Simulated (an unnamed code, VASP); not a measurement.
# Cross-check of SnPtSeS3 (1T-PtSSe under 1T-SnS2, AC) between VASP and the unnamed code

Aim: how closely do two programs agree when they are given the same cell, functional and k mesh? The cell is taken from a series of runs on this material, whose earlier steps may have relaxed, scaled, displaced or heated it; both programs get it as it stands.

Method: plane waves, with VASP 6.6.1 beside it; PBE with D3(BJ), in the unnamed code.

## 1. Starting point

The cell holds 6 atoms: 1 Se, 1 Pt, 3 S and 1 Sn. Cell: a = 3.641 Å, b = 3.641 Å, c = 27.063 Å, α = 90.0°, β = 90.0°, γ = 120.0°. Vacuum lies along c.

## 2. VASP: single point, PBE with D3(BJ)

With cell and atoms fixed, the geometry can't cause a difference; cores, projectors, grids and the points listed under the comparison can.

Lines of VASP's logs that name or quote its potential files are left out.

Contents of INCAR:

```
SYSTEM = SnPtSeS3
PREC = Accurate
ENCUT = 400
EDIFF = 1E-06
NELM = 120
ISMEAR = -1
SIGMA = 0.02585
LREAL = .FALSE.
ALGO = Normal
GGA = PE
IVDW = 12
NBANDS = 30
LASPH = .TRUE.
LORBIT = 11
LWAVE = .FALSE.
LCHARG = .FALSE.
ISIF = 2
LDIPOL = .TRUE.
IDIPOL = 3
DIPOL = 0.5 0.5 0.496
LVHAR = .TRUE.
GGA_COMPAT = .FALSE.
EFERMI = MIDGAP
NELMDL = -8
KPAR = 2
```

Contents of POSCAR:

```
SnPtSeS3
1.0
    3.6407768574      0.0000000000      0.0000000000
   -1.8203884287      3.1530052480      0.0000000000
    0.0000000000      0.0000000000     27.0626589060
Se Pt S Sn
1 1 3 1
Direct
    0.6666666667      0.3333333333      0.3325615577
    0.0000000000      1.0000000000      0.3821420807
    0.3333333334      0.6666666666      0.4266631426
    0.3333333334      0.6666666666      0.5571349008
    0.0000000000      1.0000000000      0.6674384423
    0.6666666667      0.3333333333      0.6122907808
```

Contents of KPOINTS:

```
Automatic mesh
0
Gamma
18 18 1
0 0 0
```

The projector-augmented-wave data sets are Se, Pt, S and Sn_d (PBE family, release 64).

Launch:

```
> mpirun -np 2 vasp_std
```

Numbers of over 12 decimals in the logs are rounded to 6 here.

Output:

```text
[banner, memory and clock lines left out]
running    2 mpi-ranks, on    1 nodes
 distrk:  each k-point on    1 cores,    2 groups
 distr:  one band on    1 cores,    1 groups

 POSCAR found type information on POSCAR SePtS Sn
 POSCAR found :  4 types and       6 ions
 LDA part: xc-table for (Slater+PW92), standard interpolation
 POSCAR, INCAR and KPOINTS ok, starting setup
 FFT: planning ... GRIDC
 FFT: planning ... GRID_SOFT
 FFT: planning ... GRID
 WAVECAR not read
 entering main loop
       N       E                     dE             d eps       ncg     rms          rms(c)
DAV:   1     0.363717929496E+03    0.36372E+03   -0.17606E+04  2468   0.115E+03
DAV:   2     0.134116821564E+02   -0.35031E+03   -0.33634E+03  2812   0.270E+02
DAV:   3    -0.278406202467E+02   -0.41252E+02   -0.40226E+02  2688   0.111E+02
DAV:   4    -0.295683322422E+02   -0.17277E+01   -0.17107E+01  2892   0.255E+01
DAV:   5    -0.296285508907E+02   -0.60219E-01   -0.60152E-01  3048   0.441E+00
DAV:   6    -0.296304749115E+02   -0.19240E-02   -0.19232E-02  3178   0.762E-01
DAV:   7    -0.296305285741E+02   -0.53663E-04   -0.53655E-04  3232   0.112E-01
DAV:   8    -0.296305294444E+02   -0.87023E-06   -0.87021E-06  3018   0.140E-02    0.171E+01
DAV:   9    -0.282209386225E+02    0.14096E+01   -0.69166E+00  2534   0.211E+01    0.112E+01
DAV:  10    -0.280673083089E+02    0.15363E+00   -0.22434E+00  2352   0.111E+01    0.489E+00
DAV:  11    -0.279919888424E+02    0.75319E-01   -0.23273E-01  2652   0.369E+00    0.115E+00
DAV:  12    -0.279853422489E+02    0.66466E-02   -0.68200E-02  2646   0.179E+00    0.398E-01
DAV:  13    -0.279847103837E+02    0.63187E-03   -0.81438E-03  2658   0.625E-01    0.207E-01
DAV:  14    -0.279848237417E+02   -0.11336E-03   -0.98349E-04  2744   0.200E-01    0.990E-02
DAV:  15    -0.279848319228E+02   -0.81810E-05   -0.15452E-04  2820   0.993E-02    0.524E-02
DAV:  16    -0.279848673934E+02   -0.35471E-04   -0.83676E-05  2672   0.573E-02    0.286E-02
DAV:  17    -0.279848891051E+02   -0.21712E-04   -0.17821E-05  2660   0.298E-02    0.151E-02
DAV:  18    -0.279849192558E+02   -0.30151E-04   -0.96632E-06  2722   0.143E-02    0.785E-03
DAV:  19    -0.279849371182E+02   -0.17862E-04   -0.10945E-06  1880   0.641E-03    0.394E-03
DAV:  20    -0.279849603206E+02   -0.23202E-04   -0.14033E-06  1936   0.644E-03    0.158E-03
DAV:  21    -0.279849874719E+02   -0.27151E-04   -0.15424E-06  1984   0.414E-03    0.200E-03
DAV:  22    -0.279849963944E+02   -0.89225E-05   -0.34897E-07  1836   0.238E-03    0.126E-03
DAV:  23    -0.279850044342E+02   -0.80398E-05   -0.69150E-07  1754   0.210E-03    0.349E-04
DAV:  24    -0.279850053363E+02   -0.90211E-06   -0.56297E-08  1776   0.126E-03
   1 F= -.29740853E+02 E0= -.29740853E+02  d E =-.325244E-09
```

Parts of OUTCAR (step 2):

```text
ion  position               nearest neighbor table
   1  0.667  0.333  0.333-   2 2.49   2 2.49   2 2.49
   2  0.000  0.000  0.382-   3 2.42   3 2.42   3 2.42   1 2.49   1 2.49   1 2.49
   3  0.333  0.667  0.427-   2 2.42   2 2.42   2 2.42
   4  0.333  0.667  0.557-   6 2.58   6 2.58   6 2.58
   5  0.000  0.000  0.667-   6 2.58   6 2.58   6 2.58
   6  0.667  0.333  0.612-   5 2.58   5 2.58   5 2.58   4 2.58   4 2.58   4 2.58

  LATTYP: Found a hexagonal cell.
 ALAT       =     3.6407768574
 C/A-ratio  =     7.4332099895

 Subroutine GETGRP returns: Found  6 space group operations
 (whereof  6 operations were pure point group operations)

The static configuration has the point symmetry C_3v.

 Found     37 irreducible k-points:

   k-points           NKPTS =     37   k-points in BZ     NKDIM =     37   number of bands    NBANDS=     30

   dimension x,y,z NGX =    24 NGY =   24 NGZ =  180
   dimension x,y,z NGXF=    48 NGYF=   48 NGZF=  360

   ENCUT  =  400.0 eV  29.40 Ry    5.42 a.u.   5.94  5.94 44.13*2*pi/ulx,y,z

   NELECT =      48.0000    total number of electrons

 k-points in reciprocal lattice and weights: Automatic mesh
   0.00000000  0.00000000  0.00000000       0.003
   0.05555556 -0.00000000  0.00000000       0.019
   0.11111111 -0.00000000  0.00000000       0.019
   0.16666667  0.00000000  0.00000000       0.019
   0.22222222 -0.00000000  0.00000000       0.019
   0.27777778 -0.00000000  0.00000000       0.019
   0.33333333 -0.00000000  0.00000000       0.019
   0.38888889 -0.00000000  0.00000000       0.019
   0.44444444 -0.00000000  0.00000000       0.019
[...]
0.33333333  0.27777778  0.00000000       0.037
   0.33333333  0.33333333  0.00000000       0.006

 dipolmoment           0.000000      0.000000      0.041196 electrons x Angstroem

 average (electrostatic) potential at core
       1 -59.4871       2 -75.5668       3 -92.6295       4 -92.1569       5 -92.1390
       6-108.2053

 E-fermi :  -0.7597

 k-point     1 :       0.0000    0.0000    0.0000
  band No.  band energies     occupation
    ...
     20      -1.9132      2.00000
     21      -1.9132      2.00000
     22      -1.8168      2.00000
     23      -1.5377      2.00000
     24      -1.5377      2.00000
     25       0.7413      0.00000
     26       1.6738      0.00000
     27       1.6738      0.00000
     28       2.0779      0.00000
     29       3.4292      0.00000
    ...

 k-point     2 :       0.0556   -0.0000    0.0000
  band No.  band energies     occupation
    ...
     20      -2.0556      2.00000
     21      -1.8750      2.00000
     22      -1.8672      2.00000
     23      -1.5263      2.00000
     24      -1.4477      2.00000
     25       0.8872      0.00000
     26       1.4452      0.00000
     27       1.6186      0.00000
     28       2.2811      0.00000
     29       3.5007      0.00000
    ...

 k-point     3 :       0.1111   -0.0000    0.0000
  band No.  band energies     occupation
    ...
     20      -2.4419      2.00000
     21      -1.8564      2.00000
     22      -1.8370      2.00000
     23      -1.5130      2.00000
     24      -1.3380      2.00000
     25       0.9350      0.00000
     26       1.1416      0.00000
     27       1.4844      0.00000
     28       2.6868      0.00000
     29       3.5457      0.00000
    ...

 Edisp (eV)   -1.75585

  Total      -0.13715    -0.13715    -0.11757     0.00000     0.00000     0.00000
  in kB      -0.70734    -0.70734    -0.60633     0.00000     0.00000     0.00000
  external pressure =       -0.67 kB  Pullay stress =        0.00 kB

  energy-cutoff  :      400.00
  volume of cell :      310.66
      direct lattice vectors                 reciprocal lattice vectors
     3.640776857  0.000000000  0.000000000     0.274666655  0.158578867  0.000000000
    -1.820388429  3.153005248  0.000000000     0.000000000  0.317157734  0.000000000
     0.000000000  0.000000000 27.062658906     0.000000000  0.000000000  0.036951284

 POSITION                                       TOTAL-FORCE (eV/Angst)
 -----------------------------------------------------------------------------------
      1.82039      1.05100      9.00000        -0.000000      0.000000     -0.000263
      0.00000      0.00000     10.34178         0.000000     -0.000000      0.030875
      0.00000      2.10200     11.54664         0.000000     -0.000000     -0.031141
      0.00000      2.10200     15.07755        -0.000000     -0.000000      0.008721
      0.00000      0.00000     18.06266         0.000000     -0.000000     -0.008112
      1.82039      1.05100     16.57022         0.000000     -0.000000     -0.000081
 -----------------------------------------------------------------------------------
    total drift:                               -0.000001      0.000000     -0.000302

  FREE ENERGIE OF THE ION-ELECTRON SYSTEM (eV)
  ---------------------------------------------------
  free  energy   TOTEN  =       -29.7408531591 eV

  energy  without entropy=      -29.7408531588  energy(sigma->0) =      -29.74085316

 vacuum level on the upper side and lower side of the slab         4.877         4.228

 total charge
# of ion       s       p       d       tot
------------------------------------------
    1        1.477   2.265   0.060   3.802
    2        0.680   0.730   7.980   9.390
    3        1.361   2.260   0.000   3.621
    4        1.367   2.334   0.000   3.701
    5        1.365   2.336   0.000   3.700
    6        1.019   1.036  10.143  12.198
--------------------------------------------------
tot          7.269  10.960  18.183  36.411

[... 3 further parts left out ...]
```

## 3. The unnamed code: single point, PBE with D3(BJ)

The unnamed code runs on its default PAW (the set named soft_2) files.

The same cell, functional, mesh and smearing now go to the unnamed code, which takes its cutoff from its data sets.

Contents of input.yaml:

```yaml
crystal:
  lattice:
    - [3.6407768574, 0.0, 0.0]
    - [-1.8203884287, 3.153005248, 0.0]
    - [0.0, 0.0, 27.062658906]
  atoms:
    - { symbol: Se, position: [0.6666666667, 0.3333333333, 0.3325615577] }
    - { symbol: Pt, position: [0.0, 0.0, 0.3821420807] }
    - { symbol: S, position: [0.3333333333, 0.6666666667, 0.4266631426] }
    - { symbol: S, position: [0.3333333333, 0.6666666667, 0.5571349008] }
    - { symbol: Sn, position: [0.6666666667, 0.3333333333, 0.6122907808] }
    - { symbol: S, position: [0.0, 0.0, 0.6674384423] }
kpoints:
  mp_grid: { grid: [18, 18, 1] }
  band_path:
    path: [[0, 0, 0], [0.5, 0, 0], [0.33333333, 0.33333333, 0], [0, 0, 0]]
    npoints: 16
hamiltonian:
  xc: pbe
  dispersion: d3bj
scf:
  occupations: { method: fermi_dirac, width: 0.02585 }
  convergence: { dr2_threshold: 1.0e-10 }
efield:
  axis: 3
  dipole_correction: true
  ramp_position: 0.97
  ramp_width: 0.06
  amplitude: 0
output:
  dos: { projected: true, e_range: [-6, 5] }
  write_potential: true
  write_density: true
  volumetric_format: npy
  elf: true
```

Launch:

```
> dft run input.yaml --threads 2 --pin off --max-ram 3072MiB --backend cpu --events-out ev --progress --plain --runs-dir out
```

Output:

```text
Engine: dft, aarch64-unknown-linux-gnu
Pseudopotentials: kind: paw
Pseudopotential: Se, paw, valence charge 16, recommended cutoff 420 eV (normal), Se.paw
Pseudopotential: Pt, paw, valence charge 18, recommended cutoff 420 eV (normal), Pt.paw
Pseudopotential: S, paw, valence charge 6, recommended cutoff 420 eV (normal), S.paw
Pseudopotential: Sn, paw, valence charge 14, recommended cutoff 420 eV (normal), Sn.paw
Functional definition: PBE
  parameter kappa = 0.804
  parameter beta = 0.066725
  exchange = pbe_x(kappa = kappa, mu = beta*pi^2/3)
  correlation = pbe_c(beta = beta)
Crystal: 6 atoms, lattice volume = 310.663 Å³
Basis set: ecut = 420 eV, 5995 PW (Γ)
Bands: 40, of which v1, the nominal top of the filled ones, is band 33 counted from 1 (32 counted from 0)
Symmetry: 6 space group operations
Space group: P3m1 (ITA 156), of the structure as read, at distance tolerance 6.8e-5 Å
k-points: 37 of 324 (time reversal used)
Non-local potential: Se, projectors of the file, l = 0: 2, l = 1: 2, l = 2: 3, l = 3: 1
Non-local potential: Pt, projectors of the file, l = 0: 3, l = 1: 2, l = 2: 2, l = 3: 1
Non-local potential: S, projectors of the file, l = 0: 2, l = 1: 2, l = 2: 2
Non-local potential: Sn, projectors of the file, l = 0: 2, l = 1: 2, l = 2: 2, l = 3: 2
PAW form: soft (Blöchl's): semilocal exchange-correlation on the pseudo side does not see the compensation charge
PAW one-centre angular grid: Se, 590 points (default); XC on 64 Gauss nodes
PAW one-centre angular grid: Pt, 590 points (default); XC on 64 Gauss nodes
PAW one-centre angular grid: S, 110 points (default); XC on 64 Gauss nodes
PAW one-centre angular grid: Sn, 590 points (default); XC on 64 Gauss nodes
Initial density: superposition of atomic densities (neutral atoms: chi_scale 0, normalization atom), corrected by the library's trained network
Initial wavefunctions: pseudopotential atomic-orbital guess
Functional: x = pbe(κ = 0.804, μ = 0.219515), c = pbe(β = 0.066725)
SCF iter   1: F=—  HF=-26726.433903 eV  |F-HF|=—  |Δ(HF+E_count)|=         —  Δρ=1.51e-3  dr2=2.32e-2  ethr=1.77e-3  p=-0.058 e·Å  D=-3.36e-2 V/Å  ΔV_dip=0.91 eV  dr2_dipole=3.52e-3  V_vac-E_F(+/−)=5.69/4.78 eV  ⟨swp⟩=11.2  Hψ=7490  notcnv=0  defer=3
efield: sawtooth ramp at fractional position 0.9700 (set: `efield.ramp_position`, or a place that a band, a saddle search or an elastic batch's reference lends), width 0.0600; the density the first Hamiltonian is built on has a dipole p = -0.058 e·Å; the dipole correction subtracts the counter field D = -3.36e-2 V/Å, which shifts the + side's vacuum level by +0.91 eV against the − side's; the planar-averaged density in the ramp window peaks in size at 8.6e-6 e/Å³
preconditioner: auto → Resta (q_TF=auto, 2.107 Å⁻¹)  ε∞=2.4  [insulator: Δε(μ)=1.333 eV  Ē_g=12.432 eV  σ=0.026 eV  W_gap=1.00  n_scr=48 (ndim 8)  ℏωp=14.6 eV  f_vac=0.562  D(μ)=0.00/eV (n_scr^D=0)  ε∞_Penn≈2.4  vacuum switching on, ρ_ref=1.1e-2 e/Å³]
SCF iter   2: F=—  HF=-26726.438353 eV  |F-HF|=—  |Δ(HF+E_count)|=   4.45e-3  Δρ=1.46e-3  dr2=4.14e-2  ethr=3.52e-5  p=-0.035 e·Å  D=-2.02e-2 V/Å  ΔV_dip=0.55 eV  dr2_dipole=5.48e-3  V_vac-E_F(+/−)=5.63/5.08 eV  ⟨swp⟩=3.5  Hψ=3215  notcnv=0  defer=90
SCF iter   3: F=—  HF=-26726.435571 eV  |F-HF|=—  |Δ(HF+E_count)|=   2.78e-3  Δρ=8.23e-4  dr2=1.16e-2  ethr=3.52e-5  p=-0.051 e·Å  D=-2.94e-2 V/Å  ΔV_dip=0.80 eV  dr2_dipole=2.19e-3  V_vac-E_F(+/−)=5.67/4.87 eV  ⟨swp⟩=2.9  Hψ=2017  notcnv=0  defer=90
SCF iter   4: F=—  HF=-26726.434706 eV  |F-HF|=—  |Δ(HF+E_count)|=   8.65e-4  Δρ=3.14e-4  dr2=1.27e-3  ethr=1.75e-5  p=-0.045 e·Å  D=-2.61e-2 V/Å  ΔV_dip=0.71 eV  dr2_dipole=1.91e-4  V_vac-E_F(+/−)=5.65/4.94 eV  ⟨swp⟩=2.0  Hψ=1511  notcnv=0  defer=90
SCF iter   5: F=—  HF=-26726.434735 eV  |F-HF|=—  |Δ(HF+E_count)|=   2.83e-5  Δρ=1.07e-4  dr2=6.27e-5  ethr=1.92e-6  p=-0.043 e·Å  D=-2.50e-2 V/Å  ΔV_dip=0.68 eV  dr2_dipole=9.27e-6  V_vac-E_F(+/−)=5.65/4.97 eV  ⟨swp⟩=2.0  Hψ=1625  notcnv=0  defer=90
SCF iter   6: F=—  HF=-26726.434755 eV  |F-HF|=—  |Δ(HF+E_count)|=   2.06e-5  Δρ=6.59e-5  dr2=6.26e-5  ethr=9.50e-8  p=-0.042 e·Å  D=-2.45e-2 V/Å  ΔV_dip=0.66 eV  dr2_dipole=6.96e-6  V_vac-E_F(+/−)=5.64/4.98 eV  ⟨swp⟩=2.1  Hψ=2121  notcnv=0  defer=90
SCF iter   7: F=—  HF=-26726.434751 eV  |F-HF|=—  |Δ(HF+E_count)|=   3.95e-6  Δρ=1.77e-5  dr2=2.18e-6  ethr=9.48e-8  p=-0.043 e·Å  D=-2.49e-2 V/Å  ΔV_dip=0.67 eV  dr2_dipole=2.54e-7  V_vac-E_F(+/−)=5.65/4.98 eV  ⟨swp⟩=1.7  Hψ=1671  notcnv=0  defer=90
SCF iter   8: F=—  HF=-26726.434887 eV  |F-HF|=—  |Δ(HF+E_count)|=   1.36e-4  Δρ=1.08e-5  dr2=6.15e-7  ethr=3.31e-9  p=-0.043 e·Å  D=-2.48e-2 V/Å  ΔV_dip=0.67 eV  dr2_dipole=3.47e-8  V_vac-E_F(+/−)=5.65/4.98 eV  ⟨swp⟩=2.2  Hψ=1976  notcnv=0  defer=90
SCF iter   9: F=—  HF=-26726.434887 eV  |F-HF|=—  |Δ(HF+E_count)|=   2.37e-8  Δρ=4.00e-6  dr2=4.52e-8  ethr=9.32e-10  p=-0.043 e·Å  D=-2.48e-2 V/Å  ΔV_dip=0.67 eV  dr2_dipole=2.94e-11  V_vac-E_F(+/−)=5.65/4.98 eV  ⟨swp⟩=2.0  Hψ=1921  notcnv=0  defer=90
SCF iter  10: F=—  HF=-26726.434887 eV  |F-HF|=—  |Δ(HF+E_count)|=   3.85e-8  Δρ=1.12e-6  dr2=3.91e-9  ethr=6.84e-11  p=-0.043 e·Å  D=-2.48e-2 V/Å  ΔV_dip=0.67 eV  dr2_dipole=5.59e-11  V_vac-E_F(+/−)=5.65/4.98 eV  ⟨swp⟩=2.0  Hψ=2029  notcnv=0  defer=90
SCF iter  11: F=—  HF=-26726.434887 eV  |F-HF|=—  |Δ(HF+E_count)|=   3.77e-9  Δρ=3.63e-7  dr2=3.00e-10  ethr=5.93e-12  p=-0.043 e·Å  D=-2.48e-2 V/Å  ΔV_dip=0.67 eV  dr2_dipole=1.12e-12  V_vac-E_F(+/−)=5.65/4.98 eV  ⟨swp⟩=2.1  Hψ=2196  notcnv=0  defer=90
SCF iter  12: F=-26726.434887 eV  HF=-26726.434887 eV  |F-HF|=1.82e-11  |Δ(HF+E_count)|=  4.66e-10  Δρ=7.54e-8  dr2=1.95e-11  ethr=1.00e-12  p=-0.043 e·Å  D=-2.48e-2 V/Å  ΔV_dip=0.67 eV  dr2_dipole=1.06e-13  V_vac-E_F(+/−)=5.65/4.98 eV  ⟨swp⟩=10.8  Hψ=4541  notcnv=0
SCF 1 converged in 12 iterations: F = -26726.434887 eV  dr2 = 1.95e-11
  greatest PAW one-centre occupation: 1.000 electrons in one spin orbital (limit 2), on the Pt atom at site 1 (counted from 0), in its partial waves of l = 0
NSCF: frozen V_eff on 49 k-points
efield: sawtooth ramp at fractional position 0.9700 (kept from the solve that this one continues, or follows in the run), width 0.0600; the density the first Hamiltonian is built on has a dipole p = -0.043 e·Å; the dipole correction subtracts the counter field D = -2.48e-2 V/Å, which shifts the + side's vacuum level by +0.67 eV against the − side's; the planar-averaged density in the ramp window peaks in size at 7.0e-6 e/Å³
WARN: The output density's exchange-correlation potential varies sharply where the density is thin. Do not read a vacuum level from v_tot or v_xc, or from such a field of the output density. On a cell that repeats whose density bears no net charge and no dipole along the vacuum's axis use v_es (v_loc + v_h of the components); under efield.dipole_correction with no amplitude use v_es + v_field, which holds any externa [...]
SCF converged after 12 iterations
Free energy (F): -26726.434887 eV
Harris-Foulkes:  -26726.434887 eV  (|F-HF|=1.82e-11)
Internal energy: -26726.434887 eV  (E = F + TS)
E sigma→0 (E₀):  -26726.434887 eV
Fermi energy:    0.672806 eV
Dipole field:    D = -0.024840 V/Å  (p = -0.042646 e·Å, saw-weighted, corrected)
Work function:   Φ+ = 5.6500 eV   Φ− = 4.9778 eV
Levels:          The Fermi level and band energies are counted from a zero that moves with the ramp; work functions are not
--- Per-component energies (eV) ---
  E_band       = -1384.136581
  E_kinetic    = 1261.773918
  E_local      = -59765.925541  (includes V_loc(G=0)·N_el)
  E_nonlocal   = -340.883237
  E_hartree    = 29334.551747
  E_xc         = -1037.287062
  E_vxc        = -756.475927  (∫ρ·V_xc dr)
  E_paw        = -17308.991679  (= ΣΔE_a)
  E_vpaw       = -450.169994  (= ΣTr[D̂ρ^β])
  E_aug_tail   = -0.000397  (compensation charges beyond the density's cutoff)
  E_efield     = 0.000530  (sawtooth field / dipole correction)
  E_vefield    = -1.559173  (∫n·V_field dr)
  E_ewald      = 21132.082895
  E_disp       = -1.756061  (pairwise vdW)
  E_smearing   = -0.000000  (= −TS)
  E_closure    = 0.000000  (closes the sum)
  Σ components = -26726.434887   (vs F -26726.434887, Δ=0.00e0)
--- Band table (eV; the first three rows and the last of 37) ---
  k-point 0: bands = [... 29 lower, -0.4850, -0.3815, -0.1135, -0.1135, 2.1545, 3.1056, 3.1056, 3.4999, ... 3 higher]
  k-point 1: bands = [... 29 lower, -0.4465, -0.4363, -0.1019, -0.0197, 2.3020, 2.8769, 3.0503, 3.7029, ... 3 higher]
  k-point 2: bands = [... 29 lower, -0.4292, -0.4082, -0.0881, 0.0928, 2.3666, 2.5605, 2.9161, 4.1077, ... 3 higher]
  k-point 36: bands = [... 29 lower, -1.2287, -1.1237, -0.9801, -0.6028, 1.7249, 2.0829, 2.3311, 5.5557, ... 3 higher]
```

The job ended after 77 s (2 threads of Arm Neoverse N1, shared host; peak memory 0.83 GiB).

In the SCF lines HF is the Harris–Foulkes energy and dr2 the Hartree energy of the density residual, in eV; the loop may stop once dr2 is under the threshold and the program's other checks hold. Hψ counts applications of the Hamiltonian.

## 4. Comparison

Known differences besides the potentials themselves: the data sets hold 66 valence electrons in the unnamed code (on its default PAW (the set named soft_2) files) and 48 in VASP; the cutoff is 420 eV in the unnamed code and 400 eV in VASP. Total energies have different zeros and are not compared.

Compared:

```csv
quantity,unnamed code,VASP,difference
gap on the k mesh (eV),0.979,0.983,-0.003
```

A gap on the mesh is an upper bound, since the band edges may lie between its points; neither run holds spin-orbit coupling, which can move the band edges of a compound of Pt. Where the cell holds vacuum, a pressure given here is an average over it and none of the material.

## 5. What came out

| Item | Value |
| --- | --- |
| difference in gap on the k mesh (single point, PBE with D3(BJ)) | -0.0033 eV |

In words: The difference in gap on the k mesh is -0.0033 eV (single point, PBE with D3(BJ)), within the 0.08 eV picked in this series as the mark of a large difference. The data sets hold unlike numbers of valence electrons (66 in the unnamed code and 48 in VASP), so part of the differences may come from the potentials. How closely two codes agree says nothing of how well the functional describes the real material.

[Lines on the potential files, build, host, timing and source positions are cut from VASP's logs without a mark.]

[Logs are printed without paths, hosts, clocks, repeated set-up lines and the standing remarks that a program may print on its own settings, such as how far it seeks lower states.]

[Hosts, paths, dates, database ids (printed as entryN), source tags and the programs' standing remarks are cut or masked in the printed files.]

[VASP runs that did not converge can be left out without a line of their own.]
